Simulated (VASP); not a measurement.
Input:

```
MnAs
1.0
    1.90724    -3.14069     0.00000
    1.90724     3.14069     0.00000
    0.00000     0.00000     5.75739
Mn As
2 2
Direct
  0.00000   0.00000   0.50000
  0.00000   0.00000   0.00000
  0.33333   0.66667   0.25000
  0.69326   0.35993   0.75000
```
Starting moments (μB, in the order of the record's atoms Mn Mn As As): 3.6 3.6 0.0 0.0.

Level of theory: PBE GGA, VASP's PBE PAW potentials (set 64) (plane waves; VASP). Run with 400 eV cut-off, 4×4×2 Monkhorst-Pack mesh, first-order Methfessel-Paxton smearing of 0.10 eV, potentials Mn_pv As.

The moments were started parallel, and other spin orders were not tried in this run.

Task: Give the force on each atom (eV/Å).

Result: 
```tsv
atom	Fx	Fy	Fz
Mn1	0.204	0.028	-0.032
Mn2	0.204	0.028	0.032
As3	0.103	-0.183	0.000
As4	-0.512	0.126	0.000
```

Task: Give the stress tensor in GPa (positive for a compressed cell).

Result: 
```
 -7.63    0.68    0.00
  0.68   -4.24    0.00
  0.00    0.00  -10.35
```
The pressure is its mean diagonal, -7.41 GPa.

The compound is MnAs in the NiAs type structure. The cell was not relaxed at this level, atoms are displaced from their ideal sites. The k-mesh is coarse (spacing up to 0.55 per Å, 2π included), so the numbers may not be converged in it. The run is one of a series of settings (KPOINTS 4×4×2 Monkhorst-Pack mesh against the base run), some of them coarse on purpose.
